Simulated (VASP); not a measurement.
Output of a VASP run:

File OSZICAR:
```
       N       E                     dE             d eps       ncg     rms          rms(c)
DAV:   1     0.445817592891E+03    0.44582E+03   -0.29004E+04  1392   0.156E+03
DAV:   2    -0.139802181585E+02   -0.45980E+03   -0.44869E+03  1508   0.394E+02
DAV:   3    -0.397587029752E+02   -0.25778E+02   -0.25348E+02  1566   0.781E+01
DAV:   4    -0.402706605359E+02   -0.51196E+00   -0.51038E+00  1503   0.108E+01
DAV:   5    -0.402822016724E+02   -0.11541E-01   -0.11534E-01  1615   0.135E+00    0.295E+01
DAV:   6    -0.391387935303E+02    0.11434E+01   -0.10046E+01  1408   0.173E+01    0.903E+00
DAV:   7    -0.390082876877E+02    0.13051E+00   -0.70843E+00  1389   0.120E+01    0.738E+00
DAV:   8    -0.386661081185E+02    0.34218E+00   -0.16816E+00  1490   0.659E+00    0.188E+00
DAV:   9    -0.386737373031E+02   -0.76292E-02   -0.10559E-01  1534   0.160E+00    0.107E+00
DAV:  10    -0.386690686760E+02    0.46686E-02   -0.29526E-02  1506   0.102E+00    0.113E-01
DAV:  11    -0.386691909340E+02   -0.12226E-03   -0.79763E-04  1501   0.163E-01    0.434E-02
DAV:  12    -0.386691742126E+02    0.16721E-04   -0.18038E-04  1550   0.778E-02    0.198E-02
DAV:  13    -0.386691813674E+02   -0.71548E-05   -0.17651E-05  1341   0.219E-02    0.104E-02
DAV:  14    -0.386691815823E+02   -0.21487E-06   -0.48460E-06  1378   0.121E-02
   1 F= -.26029566E+02 E0= -.26029566E+02  d E =-.260296E+02
```

**OUTCAR**
```
------------------------ aborting loop because EDIFF is reached ----------------------------------------
  FORCE on cell =-STRESS in cart. coord.  units (eV):
  Direction    XX          YY          ZZ          XY          YZ          ZX
  --------------------------------------------------------------------------------------
  Total       12.6729535     12.6729806     12.6773676      0.0000000     -0.0000000     -0.0000000
  in kB      200.5275087    200.5279381    200.5973540      0.0000000     -0.0000000     -0.0000000
  external PRESSURE =       0.5509336 kB  Pullay stress =     200.0000000 kB
  volume of cell :      101.25
      direct lattice vectors                 reciprocal lattice vectors
     1.574321260 -2.726807330  0.000000000     0.317597185 -0.183364624  0.000000000
     1.574321260  2.726807330  0.000000000     0.317597185  0.183364624  0.000000000
     0.000000000  0.000000000 11.793335569     0.000000000  0.000000000  0.084793653
  FREE ENERGIE OF THE ION-ELECTRON SYSTEM (eV)
  ---------------------------------------------------
  free  energy   TOTEN  =       -38.6691815823 eV

  energy  without entropy=      -38.6691815656  energy(sigma->0) =      -38.66918157
  enthalpy is  TOTEN    =       -26.0295656324 eV   P V=       12.6396159500

 reached required accuracy - stopping structural energy minimisation
```
(Selected blocks of OUTCAR.)

File POSCAR:
```
MoSe2
1
    1.5743212604    -2.7268073298     0.0000000000
    1.5743212604     2.7268073298     0.0000000000
    0.0000000000    -0.0000000000    11.7933355692
Mo Se
2 4
Direct
  0.3333330000   0.6666670000   0.2500000000
  0.6666670000   0.3333330000   0.7500000000
  0.3333330000   0.6666670000   0.8931468127
  0.6666670000   0.3333330000   0.3931468127
  0.6666670000   0.3333330000   0.1068531873
  0.3333330000   0.6666670000   0.6068531873
```

### Question
Reconstruct the remaining input files.

### Answer
Several could match; the one computed here: the input of the run itself, PBE GGA, plane waves, VASP's PBE PAW potentials (set 64).

KPOINTS:
```
Automatic mesh
0
G
  8 8 2
0 0 0
```

**INCAR**
```
ALGO = Normal
EDIFF = 1E-6
EDIFFG = -0.02
ENCUT = 500
GGA = PE
IBRION = 2
ISIF = 3
ISMEAR = 0
LASPH = .TRUE.
LCHARG = .FALSE.
LMAXMIX = 4
LREAL = .FALSE.
LWAVE = .FALSE.
NELM = 100
NSW = 40
PREC = Accurate
PSTRESS = 200
SIGMA = 0.05
SYSTEM = MoSe2
```

POTCAR, in this order: Mo_sv Se (PBE.64 set). Program: vasp_std.

Without a dispersion term in the relaxation, distances and binding between the weakly bound layers, chains or molecules are unreliable, and so is what depends on them.

The compound is MoSe2 in the 2H layered structure. It was relaxed first under an external pressure of 20 GPa.
